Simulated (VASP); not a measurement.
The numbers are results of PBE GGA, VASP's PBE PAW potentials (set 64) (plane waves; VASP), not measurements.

Input for VASP

### INCAR
```
# general
SYSTEM  = Te
PREC    = Accurate
ENCUT   = 400
LREAL   = .FALSE.
LASPH   = .TRUE.
NBANDS  = 13

# electronic loop
EDIFF   = 1E-6
NELM    = 100
ALGO    = Normal
LMAXMIX = 4

# smearing
ISMEAR  = 0
SIGMA   = 0.05

# functional
GGA     = PE

# ions
ISIF    = 2

# output
LWAVE   = .FALSE.
LCHARG  = .FALSE.
```

### KPOINTS
```
Regular mesh
0
gamma
  5 5 2
0 0 0
```

POSCAR:
```
Te
26.0403160
  0.1835791854   0.0000000000   0.0000000000
 -0.0917895927   0.1589842458   0.0000000000
  0.0000000000   0.0000000000   0.5000000000
Te
4
Direct
  0.0000000000   0.0000000000   0.2500000000
  0.0000000000   0.0000000000   0.7500000000
  0.3333330000   0.6666670000   0.2500000000
  0.6666670000   0.3333330000   0.7500000000
```

POTCAR, in this order: Te (PBE.64 set). Program: vasp_std.

Output

**OUTCAR**
```
 ion  position               nearest neighbor table
   1  0.000  0.000  0.250-   3 2.76   3 2.76   3 2.76
   2  0.000  0.000  0.750-   4 2.76   4 2.76   4 2.76
   3  0.333  0.667  0.250-   1 2.76   1 2.76   1 2.76
   4  0.667  0.333  0.750-   2 2.76   2 2.76   2 2.76
  LATTYP: Found a hexagonal cell.
 ALAT       =     4.7804600000
 C/A-ratio  =     2.7236203211
 Subroutine PRICEL returns:
 Original cell was already a primitive cell.
 Subroutine GETGRP returns: Found 24 space group operations
The static configuration has the point symmetry D_3d.
 The point group associated with its full space group is D_6h.
The dynamic configuration has the point symmetry D_3d.
 Subroutine INISYM returns: Found 24 space group operations
 Subroutine IBZKPT returns following result:
 Found     10 irreducible k-points:

 Following reciprocal coordinates:
            Coordinates               Weight
  0.000000  0.000000  0.000000      1.000000
  0.200000 -0.000000  0.000000      6.000000
  0.400000  0.000000  0.000000      6.000000
  0.200000  0.200000  0.000000      6.000000
  0.400000  0.200000  0.000000      6.000000
  0.000000  0.000000  0.500000      1.000000
  0.200000 -0.000000  0.500000      6.000000
  0.400000  0.000000  0.500000      6.000000
  0.200000  0.200000  0.500000      6.000000
  0.400000  0.200000  0.500000      6.000000
   k-points           NKPTS =     10   k-points in BZ     NKDIM =     10   number of bands    NBANDS=     13
   number of dos      NEDOS =    301   number of ions     NIONS =      4
   total plane-waves  NPLWV =  92160
   dimension x,y,z NGX =    32 NGY =   32 NGZ =   90
   dimension x,y,z NGXF=    64 NGYF=   64 NGZF=  180
   ions per type =               4
   PREC   = accura    normal or accurate (medium, high low for compatibility)
   ISTART =      0    job   : 0-new  1-cont  2-samecut
   ICHARG =      2    charge: 1-file 2-atom 10-const
   ISPIN  =      1    spin polarized calculation?
   LNONCOLLINEAR =      F non collinear calculations
   LSORBIT =      F    spin-orbit coupling
   INIWAV =      1    electr: 0-lowe 1-rand  2-diag
   ENCUT  =  400.0 eV  29.40 Ry    5.42 a.u.   7.80  7.80 21.23*2*pi/ulx,y,z
   NELM   =    100;   NELMIN=  2; NELMDL= -5     # of ELM steps
   EDIFF  = 0.1E-05   stopping-criterion for ELM
   LREAL  =      F    real-space projection
   NLSPLINE    = F    spline interpolate recip. space projectors
   LMAXMIX     =    4 max onsite mixed and CHGCAR
   VOSKOWN=      0    Vosko Wilk Nusair interpolation
   EDIFFG = 0.1E-04   stopping-criterion for IOM
   NSW    =      0    number of steps for IOM
   NBLOCK =      1;   KBLOCK =      1    inner block; outer block
   IBRION =     -1    ionic relax: 0-MD 1-quasi-New 2-CG
   NFREE  =      0    steps in history (QN), initial steepest desc. (CG)
   ISIF   =      2    stress and relaxation
   ISYM   =      2    0-nonsym 1-usesym 2-fastsym
   TEIN   =    0.0    initial temperature
   TEBEG  =    0.0;   TEEND  =   0.0 temperature during run
   SMASS  =  -3.00    Nose mass-parameter (am)
   PSTRESS=    0.0 pullay stress
   NELECT =      24.0000    total number of electrons
   EFERMI =   0.00;   METHOD = LEGACY
   ISMEAR =     0;   SIGMA  =   0.05  broadening in eV -4-tet -1-fermi 0-gaus
   IALGO  =     38    algorithm
   LDIAG  =      T    sub-space diagonalisation (order eigenvalues)
   IMIX   =      4    mixing-type and parameters
     AMIX     =   0.40;   BMIX     =  1.00
     AMIX_MAG =   1.60;   BMIX_MAG =  1.00
     AMIN     =   0.10
   GGA     = PE    functional components
   VOSKOWN =     0    Vosko Wilk Nusair interpolation
   LHFCALC =     F    Hartree Fock is set to
   LHFONE  =     F    Hartree Fock one center treatment
   AEXX    =    0.0000 exact exchange contribution
...
```

### OSZICAR
```
       N       E                     dE             d eps       ncg     rms          rms(c)
DAV:   1     0.136686580167E+03    0.13669E+03   -0.71375E+03   260   0.112E+03
DAV:   2     0.277372739920E+01   -0.13391E+03   -0.13318E+03   403   0.184E+02
DAV:   3    -0.960047598419E+01   -0.12374E+02   -0.12341E+02   290   0.660E+01
DAV:   4    -0.101304322715E+02   -0.52996E+00   -0.48936E+00   394   0.141E+01
DAV:   5    -0.101537778622E+02   -0.23346E-01   -0.22302E-01   382   0.245E+00    0.168E+01
DAV:   6    -0.999585872416E+01    0.15792E+00   -0.28482E-01   300   0.216E+00    0.111E+01
DAV:   7    -0.100066382269E+02   -0.10780E-01   -0.25375E-01   285   0.190E+00    0.963E-01
DAV:   8    -0.999578542963E+01    0.10853E-01   -0.73007E-02   275   0.109E+00    0.230E-01
DAV:   9    -0.999454181906E+01    0.12436E-02   -0.69511E-03   325   0.329E-01    0.128E-01
DAV:  10    -0.999441337437E+01    0.12844E-03   -0.11810E-03   370   0.125E-01    0.373E-02
DAV:  11    -0.999448524586E+01   -0.71871E-04   -0.64825E-04   333   0.492E-02    0.566E-02
DAV:  12    -0.999450997669E+01   -0.24731E-04   -0.60471E-04   305   0.747E-02    0.286E-02
DAV:  13    -0.999459286143E+01   -0.82885E-04   -0.93223E-04   300   0.352E-02    0.655E-03
DAV:  14    -0.999464996963E+01   -0.57108E-04   -0.57765E-04   210   0.304E-02    0.119E-02
DAV:  15    -0.999468674253E+01   -0.36773E-04   -0.36521E-04   200   0.130E-02    0.932E-03
DAV:  16    -0.999471269146E+01   -0.25949E-04   -0.25951E-04   205   0.104E-02    0.499E-03
DAV:  17    -0.999473853324E+01   -0.25842E-04   -0.25974E-04   200   0.929E-03    0.530E-03
DAV:  18    -0.999476095765E+01   -0.22424E-04   -0.22567E-04   205   0.106E-02    0.165E-03
DAV:  19    -0.999477971615E+01   -0.18758E-04   -0.18822E-04   205   0.782E-03    0.822E-04
DAV:  20    -0.999479660961E+01   -0.16893E-04   -0.16872E-04   200   0.885E-03    0.199E-03
DAV:  21    -0.999481255816E+01   -0.15949E-04   -0.15924E-04   205   0.547E-03    0.172E-03
DAV:  22    -0.999482584206E+01   -0.13284E-04   -0.13147E-04   195   0.743E-03    0.361E-03
DAV:  23    -0.999483763306E+01   -0.11791E-04   -0.11702E-04   205   0.326E-03    0.434E-03
DAV:  24    -0.999484877197E+01   -0.11139E-04   -0.11148E-04   200   0.475E-03    0.506E-03
DAV:  25    -0.999485706856E+01   -0.82966E-05   -0.81850E-05   205   0.293E-03    0.645E-03
DAV:  26    -0.999486419563E+01   -0.71271E-05   -0.72709E-05   200   0.335E-03    0.585E-03
DAV:  27    -0.999487075897E+01   -0.65633E-05   -0.67295E-05   205   0.305E-03    0.569E-03
DAV:  28    -0.999487670791E+01   -0.59489E-05   -0.60944E-05   200   0.304E-03    0.519E-03
DAV:  29    -0.999488237474E+01   -0.56668E-05   -0.58011E-05   190   0.271E-03    0.484E-03
DAV:  30    -0.999488797588E+01   -0.56011E-05   -0.57087E-05   190   0.245E-03    0.450E-03
DAV:  31    -0.999489346398E+01   -0.54881E-05   -0.55340E-05   190   0.229E-03    0.443E-03
DAV:  32    -0.999489854946E+01   -0.50855E-05   -0.50022E-05   190   0.206E-03    0.535E-03
DAV:  33    -0.999490300960E+01   -0.44601E-05   -0.44663E-05   190   0.166E-03    0.543E-03
DAV:  34    -0.999490720242E+01   -0.41928E-05   -0.40662E-05   190   0.189E-03    0.660E-03
DAV:  35    -0.999491115965E+01   -0.39572E-05   -0.39791E-05   190   0.154E-03    0.651E-03
DAV:  36    -0.999491651599E+01   -0.53563E-05   -0.53372E-05   190   0.148E-03    0.704E-03
DAV:  37    -0.999492014695E+01   -0.36310E-05   -0.37069E-05   185   0.228E-03    0.686E-03
DAV:  38    -0.999493061679E+01   -0.10470E-04   -0.10421E-04   190   0.819E-04    0.763E-03
DAV:  39    -0.999493800241E+01   -0.73856E-05   -0.73610E-05   180   0.289E-03    0.815E-03
DAV:  40    -0.999494109956E+01   -0.30971E-05   -0.30540E-05   190   0.103E-03    0.856E-03
DAV:  41    -0.999494526283E+01   -0.41633E-05   -0.41611E-05   190   0.174E-03    0.878E-03
DAV:  42    -0.999494729652E+01   -0.20337E-05   -0.20451E-05   175   0.177E-03    0.887E-03
DAV:  43    -0.999495195461E+01   -0.46581E-05   -0.46187E-05   190   0.882E-04    0.911E-03
DAV:  44    -0.999495538744E+01   -0.34328E-05   -0.34453E-05   175   0.280E-03    0.939E-03
DAV:  45    -0.999495841310E+01   -0.30257E-05   -0.30277E-05   190   0.721E-04    0.959E-03
DAV:  46    -0.999496056157E+01   -0.21485E-05   -0.21550E-05   180   0.210E-03    0.966E-03
DAV:  47    -0.999496180527E+01   -0.12437E-05   -0.12452E-05   190   0.826E-04    0.974E-03
DAV:  48    -0.999496265539E+01   -0.85012E-06   -0.89239E-06   180   0.147E-03
   1 F= -.99949627E+01 E0= -.99870550E+01  d E =-.158154E-01
```

### OUTCAR
```
------------------------ aborting loop because EDIFF is reached ----------------------------------------
  FORCE on cell =-STRESS in cart. coord.  units (eV):
  Direction    XX          YY          ZZ          XY          YZ          ZX
  --------------------------------------------------------------------------------------
  Total       10.8905324     10.8905335     -0.1107909      0.0000000     -0.0000000      0.0000000
  in kB       67.7132114     67.7132178     -0.6888560      0.0000000     -0.0000000      0.0000000
  external PRESSURE =      44.9125244 kB  Pullay stress =       0.0000000 kB
  volume of cell :      257.68
      direct lattice vectors                 reciprocal lattice vectors
     4.780460000  0.000000000  0.000000000     0.209184890  0.120772947  0.000000000
    -2.390230000  4.140000000  0.000000000     0.000000000  0.241545894  0.000000000
     0.000000000  0.000000000 13.020158000     0.000000000  0.000000000  0.076803983
 POSITION                                       TOTAL-FORCE (eV/Angst)
 -----------------------------------------------------------------------------------
      0.00000      0.00000      3.25504        -0.000000      0.000000      0.000000
      0.00000      0.00000      9.76512        -0.000000     -0.000000      0.000000
     -0.00000      2.76000      3.25504         0.000000     -0.000000     -0.000000
      2.39023      1.38000      9.76512        -0.000000      0.000000     -0.000000
 -----------------------------------------------------------------------------------
    total drift:                                0.000000     -0.000000      0.000000
  FREE ENERGIE OF THE ION-ELECTRON SYSTEM (eV)
  ---------------------------------------------------
  free  energy   TOTEN  =        -9.9949626554 eV

  energy  without entropy=       -9.9791472544  energy(sigma->0) =       -9.98705495
```
(Selected blocks of OUTCAR.)

The cell holds two flat honeycomb layers, evenly spaced along c and far apart. Values per volume refer to the whole cell.

This is a hypothetical graphite-type tellurium, not the element's stable form of helical chains, and it was not relaxed. VASP warned that the highest band is occupied, so more bands are needed: the energy and stress above come from a run with too few.
